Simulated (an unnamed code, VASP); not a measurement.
# PdS2 in two plane-wave programs, part 3 of 3

Wanted: the spread between two codes on one cell, functional and k mesh. The cell is taken from a series of runs on this material, whose earlier steps may have relaxed, scaled, displaced or heated it; both programs get it as it stands.

VASP 6.6.1 and the unnamed code.

So far: The structure; the unnamed code: zone-centre phonons, PBE, pair 1; VASP: zone-centre phonons, PBE, pair 1; Comparison.

## (5) the unnamed code: zone-centre phonons, PBE, pair 2

Level of this step: the unnamed code beside VASP: Kohn-Sham DFT, plane waves, PBE (unnamed code).

Second derivatives magnify differences that forces hide, and they need a tight electronic threshold.

The cell is taken from a series of runs on this material, whose earlier steps may have relaxed, scaled, displaced or heated it; both programs get it as it stands.

Input file input.yaml:

```yaml
crystal:
  lattice:
    - [4.0640441074, 0.0, 0.0]
    - [-2.0320220537, 3.3841975376, 0.0]
    - [0.0, 0.0, 30.0]
  atoms:
    - { symbol: Pd, position: [0.305864779, 0.6117295581, 0.3333333333] }
    - { symbol: S, position: [0.6804009439, 0.3608018877, 0.367694694] }
    - { symbol: S, position: [0.6804009439, 0.3608018877, 0.2989719727] }
  periodic: [true, true, false]
kpoints:
  mp_grid: { grid: [12, 12, 1] }
hamiltonian:
  xc: pbe
  pseudopotentials: { kind: paw, paw: { folder: soft_1 } }
scf:
  occupations: { method: methfessel_paxton, width: 0.2 }
output:
  eigenvalues: true
phonons:
  method: dfpt
```

Started as:

```
$ dft run input.yaml --threads 4 --pin off --max-ram 16384MiB --backend cpu --events-out ev --progress --plain --runs-dir out
```

Numbers of over 12 decimals in the logs are rounded to 6 here.

The program printed:

```text
zone centre: on kpoints.mp_grid the ground state, and the responses unless they are solved on pairs of k-points, stand on 43 of the mesh's 144 k-points, reduced under 2 symmetry operations, with k and −k counted as one. Each operation leaves every solved displacement unchanged or reverses it
[...]
Crystal: 3 atoms, lattice volume = 412.606 Å³
[...]
k-point 2: bands = [... 11 lower, -6.2717, -5.1816, -5.1144, -4.9943, -3.3487, -2.6728, -1.6500, -0.0311]
  k-point 42: bands = [... 11 lower, -7.3261, -7.0168, -5.9007, -5.8268, -4.0924, -1.7192, 0.8567, 1.3594]
[...]
ASR residual: 6.168e-5 → 0.000e0 eV/Å²; symmetrization residual: 7.095e-6 eV/Å²
  ASR residual per site (eV/Å²): 6.17e-5 2.30e-5 2.30e-5
  Γ frequencies (cm⁻¹): 0.00 0.00 0.00 87.02 135.98 181.40 199.25 222.19 507.86
[...]
[key lines of the parts left out:]
SCF converged after 12 iterations
Free energy (F): -8776.834294 eV
Fermi energy:    -4.366250 eV
```

Run time: 90 s. Hardware: 4 threads of Arm Neoverse V1, shared host; peak memory 1.5 GiB.

## (6) VASP: zone-centre phonons, PBE, pair 2

The same cell, functional, mesh and smearing now go to VASP, with its own data sets.

Input file INCAR:

```
SYSTEM = PdS2
PREC = Accurate
ENCUT = 500
EDIFF = 1E-08
NELM = 120
ISMEAR = 1
SIGMA = 0.2
LREAL = .FALSE.
ALGO = Normal
GGA = PE
NBANDS = 17
LASPH = .TRUE.
LORBIT = 11
LWAVE = .FALSE.
LCHARG = .FALSE.
ISIF = 2
IBRION = 8
GGA_COMPAT = .FALSE.
NELMDL = -8
KPAR = 2
```

Input file POSCAR:

```
PdS2
1.0
    4.0640441074      0.0000000000      0.0000000000
   -2.0320220537      3.3841975376      0.0000000000
    0.0000000000      0.0000000000     30.0000000000
Pd S
1 2
Direct
    0.3058647790      0.6117295581      0.3333333333
    0.6804009438      0.3608018877      0.3676946939
    0.6804009438      0.3608018877      0.2989719726
```

Input file KPOINTS:

```
Automatic mesh
0
Gamma
12 12 1
0 0 0
```

Potentials, in the order of the species: Pd and S (PBE family, release 64).

Started as:

```
$ mpirun -np 2 vasp_std
```

The program printed:

```text
[... set-up lines as in an earlier step ...]
 entering main loop
       N       E                     dE             d eps       ncg     rms          rms(c)
DAV:   1     0.176453846571E+03    0.17645E+03   -0.64606E+03  1462   0.855E+02
DAV:   2     0.829986553450E+01   -0.16815E+03   -0.16020E+03  2438   0.162E+02
DAV:   3    -0.130894178479E+02   -0.21389E+02   -0.21189E+02  1902   0.732E+01
DAV:   4    -0.135367926434E+02   -0.44737E+00   -0.44634E+00  1964   0.128E+01
[...]
DAV:  29    -0.132885006530E+02   -0.26205E-07    0.20469E-10  1798   0.881E-05    0.348E-05
DAV:  30    -0.132885006834E+02   -0.30418E-07    0.19193E-10  1796   0.726E-05    0.113E-05
DAV:  31    -0.132885006915E+02   -0.80777E-08    0.31275E-10  1211   0.304E-05
   1 F= -.13288501E+02 E0= -.13289378E+02  d E =0.263321E-02
 Linear response reoptimize wavefunctions to high precision
DAV:   1    -0.132885006934E+02   -0.19295E-08    0.34922E-10  1751   0.133E-05
DAV:   2    -0.132885006934E+02   -0.72760E-11    0.35880E-10  1458   0.431E-06
 Linear response DOF=           6
 Linear response progress:
[...]
RMM:  15    -0.101678556767E+00    0.28360E-07   -0.18156E-07  2894   0.745E-05    0.304E-06
RMM:  16    -0.101678556818E+00   -0.50500E-10   -0.12060E-07  2923   0.598E-05    0.146E-06
RMM:  17    -0.101678562226E+00   -0.54078E-08   -0.45943E-08  2888   0.562E-05    0.112E-06
 first order change of Fermi-energy  -0.60308E+00
 force on displaced ion       2 direction 2 :  -0.000  -1.703   0.951
 Linear response progress:
  Degree of freedom:   6/  6
       N       E                     dE             d eps       ncg     rms          rms(c)
RMM:   1    -0.134241255479E+00   -0.13424E+00   -0.13311E-03  3456   0.191E+00
RMM:   2    -0.131358149806E+00    0.28831E-02   -0.34054E-03  2459   0.351E-01    0.482E-01
RMM:   3    -0.131503961626E+00   -0.14581E-03   -0.43476E-04  2564   0.121E-01    0.283E-01
RMM:   4    -0.131754966343E+00   -0.25100E-03   -0.41369E-04  2562   0.110E-01    0.579E-02
[...]
RMM:  16    -0.131642850225E+00   -0.24958E-07   -0.17512E-08  2915   0.132E-04    0.487E-06
RMM:  17    -0.131642871084E+00   -0.20859E-07   -0.76956E-08  2908   0.901E-05    0.318E-06
RMM:  18    -0.131642878260E+00   -0.71763E-08   -0.15719E-08  2912   0.752E-05    0.130E-06
 first order change of Fermi-energy  -0.83519E+00
 force on displaced ion       2 direction 3 :  -0.000   0.946 -15.773
 Linear response finished
```

Hardware: 2 MPI ranks of Intel Xeon 6975P-C (Granite Rapids), shared host.

OUTCAR, selected parts (step 6):

```text
  Total       -1.3601947     -0.3894671     -0.3058998      0.0000000      0.0000000      0.0000000
  in kB       -5.2817310     -1.5123281     -1.1878304      0.0000000      0.0000000      0.0000000
  external PRESSURE =      -2.6606298 kB  Pullay stress =       0.0000000 kB

 POSITION                                       TOTAL-FORCE (eV/Angst)
 -----------------------------------------------------------------------------------
     -0.00000      2.07021     10.00000        -0.000000     -0.004946     -0.000000
      2.03202      1.22102     11.03084         0.000000      0.002473     -0.137461
      2.03202      1.22102      8.96916         0.000000      0.002473      0.137461
 -----------------------------------------------------------------------------------
    total drift:                                0.000000     -0.000204     -0.000020

[... 2 further parts left out ...]
```

## (7) Differences

What differs besides the data sets and the points named for the pairs above, as far as they apply: the data sets hold 30 valence electrons in the unnamed code (on its PAW soft_1 files) and 22 in VASP. Total energies have different zeros and are not compared.

Compared:

```tsv
quantity	unnamed code	VASP	difference
optical mode 1 (cm⁻¹)	87.0	90.9	-4.29 %
optical mode 2 (cm⁻¹)	136.0	135.2	+0.55 %
optical mode 3 (cm⁻¹)	181.4	185.2	-2.04 %
optical mode 4 (cm⁻¹)	199.2	200.4	-0.56 %
optical mode 5 (cm⁻¹)	222.2	221.3	+0.38 %
optical mode 6 (cm⁻¹)	507.9	498.3	+1.91 %
```

Modes are paired by rising frequency, not by their patterns, so a pair may set unlike modes beside each other; they are those without the splitting of longitudinal modes. Where the cell holds vacuum, a pressure given here is an average over it and none of the material.

## (8) What came out

| Item | Value |
| --- | --- |
| r.m.s. difference of the optical zone-centre modes, each program's sorted by frequency (zone-centre phonons, PBE, pair 1) | 4.6 cm⁻¹ |
| difference in optical mode 4 to 5 (zone-centre phonons, PBE, pair 1) | -3.1 % |
| r.m.s. difference of the optical zone-centre modes, each program's sorted by frequency (zone-centre phonons, PBE, pair 2) | 4.5 cm⁻¹ |
| difference in optical mode 1 (zone-centre phonons, PBE, pair 2) | -4.3 % |

**Reading.** The r.m.s. difference of the optical zone-centre modes, each program's sorted by frequency is 4.6 cm⁻¹ (zone-centre phonons, PBE, pair 1). The data sets hold unlike numbers of valence electrons (30 in the unnamed code and 22 in VASP), so part of the differences may come from the potentials. Among the rows given in per cent, the largest difference of the zone-centre phonons, PBE, pair 1 pair is in optical mode 4 to 5, -3.1 %. Among the rows given in per cent, the largest difference of the zone-centre phonons, PBE, pair 2 pair is in optical mode 1, -4.3 %. How closely two codes agree says nothing of how well the functional describes the real material.

[Lines on the potential files, build, host, timing and source positions are cut from VASP's logs without a mark.]

[Logs are printed without paths, hosts, clocks, repeated set-up lines and the standing remarks that a program may print on its own settings, such as how far it seeks lower states.]

[Hosts, paths, dates, database ids (printed as entryN), source tags and the programs' standing remarks are cut or masked in the printed files.]

[VASP runs that did not converge can be left out without a line of their own.]
